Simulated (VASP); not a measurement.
Method: PBEsol GGA, VASP's PBE PAW potentials (set 64) (plane waves; VASP).

VASP ran on this input.

INCAR:
```
SYSTEM = CuAu
PREC = Accurate
ENCUT = 480
EDIFF = 1E-7
NELM = 100
ALGO = Normal
LREAL = .FALSE.
LASPH = .TRUE.
ISMEAR = 1
SIGMA = 0.1
GGA = PS
LMAXMIX = 6
LWAVE = .FALSE.
LCHARG = .FALSE.
ISIF = 2
```

POSCAR:
```
CuAu
1
    2.8262786633    -0.0000000000     0.0000000000
   -0.0000000000     2.8262786633     0.0000000000
   -0.0000000000    -0.0000000000     3.5522879966
Cu Au
1 1
Direct
  0.0000000000   0.0000000000   1.0000000000
  0.5000000000   0.5000000000   0.5000000000
```

File KPOINTS:
```
Automatic
0
gamma
12 12 10
0 0 0
```

POTCAR, in this order: Cu Au (PBE.64 set). Program: vasp_std.

The run wrote:

File OSZICAR:
```
       N       E                     dE             d eps       ncg     rms          rms(c)
DAV:   1     0.124791827164E+03    0.12479E+03   -0.10919E+04  5278   0.197E+03
DAV:   2    -0.533275492617E+01   -0.13012E+03   -0.12417E+03  5194   0.325E+02
DAV:   3    -0.953467228732E+01   -0.42019E+01   -0.41349E+01  6205   0.690E+01
DAV:   4    -0.958177986057E+01   -0.47108E-01   -0.46926E-01  5793   0.611E+00
DAV:   5    -0.958310259468E+01   -0.13227E-02   -0.13227E-02  7560   0.113E+00    0.130E+01
DAV:   6    -0.900391058123E+01    0.57919E+00   -0.11375E+01  5179   0.101E+02    0.603E+00
DAV:   7    -0.842121884969E+01    0.58269E+00   -0.39534E+00  6301   0.105E+02    0.598E+00
DAV:   8    -0.837336039050E+01    0.47858E-01   -0.26422E-01  7276   0.122E+01    0.300E+00
DAV:   9    -0.836228500023E+01    0.11075E-01   -0.52091E-02  7589   0.683E+00    0.226E-01
DAV:  10    -0.836137942228E+01    0.90558E-03   -0.73915E-03  7701   0.220E+00    0.762E-02
DAV:  11    -0.836139011363E+01   -0.10691E-04   -0.23767E-04  7295   0.435E-01    0.305E-02
DAV:  12    -0.836138282366E+01    0.72900E-05   -0.28890E-05  7271   0.157E-01    0.377E-03
DAV:  13    -0.836138255341E+01    0.27024E-06   -0.10125E-06  7812   0.239E-02    0.332E-03
DAV:  14    -0.836138256119E+01   -0.77807E-08   -0.24011E-07  3775   0.171E-02
   1 F= -.83613826E+01 E0= -.83614502E+01  d E =0.202890E-03
```

File OUTCAR:
```
------------------------ aborting loop because EDIFF is reached ----------------------------------------
  FORCE on cell =-STRESS in cart. coord.  units (eV):
  Direction    XX          YY          ZZ          XY          YZ          ZX
  --------------------------------------------------------------------------------------
  Total        0.0671459      0.0671459     -0.0080416      0.0000000     -0.0000000      0.0000000
  in kB        3.7913336      3.7913336     -0.4540627      0.0000000     -0.0000000      0.0000000
  external PRESSURE =       2.3762015 kB  Pullay stress =       0.0000000 kB
  volume of cell :       28.38
      direct lattice vectors                 reciprocal lattice vectors
     2.826278663  0.000000000  0.000000000     0.353822152  0.000000000  0.000000000
     0.000000000  2.826278663  0.000000000     0.000000000  0.353822152  0.000000000
     0.000000000  0.000000000  3.552287997     0.000000000  0.000000000  0.281508707
 POSITION                                       TOTAL-FORCE (eV/Angst)
 -----------------------------------------------------------------------------------
      0.00000      0.00000      0.00000         0.000000      0.000000      0.000000
      1.41314      1.41314      1.77614         0.000000      0.000000      0.000000
 -----------------------------------------------------------------------------------
    total drift:                                0.000000      0.000000      0.000000
  FREE ENERGIE OF THE ION-ELECTRON SYSTEM (eV)
  ---------------------------------------------------
  free  energy   TOTEN  =        -8.3613825612 eV

  energy  without entropy=       -8.3615854512  energy(sigma->0) =       -8.36145019
```
(Selected blocks of OUTCAR.)

File OUTCAR:
```
 val. band max:        8.8822094315   @ k =   0.1667   0.0000   0.3000

 cond. band min:       8.9593475544   @ k =   0.5000   0.1667   0.2000


 Fermi energy:         8.8840879148

 k-point     1 :       0.0000    0.0000    0.0000
  band No.  band energies     occupation
      1      -1.1281      2.00000
      2       2.2134      2.00000
      3       2.3369      2.00000
      4       4.7219      2.00000
      5       4.7219      2.00000
      6       5.7295      2.00000
      7       6.1066      2.00000
      8       6.7959      2.00000
      9       7.2108      2.00000
     10       7.4333      2.00000
     11       7.4333      2.00000
     12      11.5731      0.00000
     13      17.9582      0.00000
     14      18.4698      0.00000
     15      18.4698      0.00000

 k-point     2 :       0.0833    0.0000    0.0000
  band No.  band energies     occupation
      1      -0.9679      2.00000
      2       2.2919      2.00000
      3       2.4274      2.00000
      4       4.6378      2.00000
      5       4.7615      2.00000
      6       5.6670      2.00000
      7       6.1300      2.00000
      8       6.7824      2.00000
      9       7.1313      2.00000
     10       7.2024      2.00000
     11       7.3956      2.00000
     12      12.0163      0.00000
     13      17.0639      0.00000
     14      18.3747      0.00000
     15      18.7540      0.00000

 k-point     3 :       0.1667    0.0000    0.0000
  band No.  band energies     occupation
      1      -0.5066      2.00000
      2       2.4610      2.00000
      3       2.7419      2.00000
      4       4.4003      2.00000
      5       4.8764      2.00000
      6       5.4902      2.00000
      7       6.1717      2.00000
      8       6.7446      2.00000
      9       6.7687      2.00000
     10       6.9395      2.00000
     11       7.2858      2.00000
     12      13.1056      0.00000
     13      15.1011      0.00000
     14      18.3470      0.00000
     15      19.5568      0.00000
...
```

Unless said otherwise, spin-orbit coupling is left out, though it shifts the bands of the heavy elements here.

The compound is CuAu in the L1_0 structure. It is a metal: the "val. band max" and "cond. band min" in the output are only levels of the k-mesh on either side of the Fermi energy, not the edges of a gap. It was relaxed first.
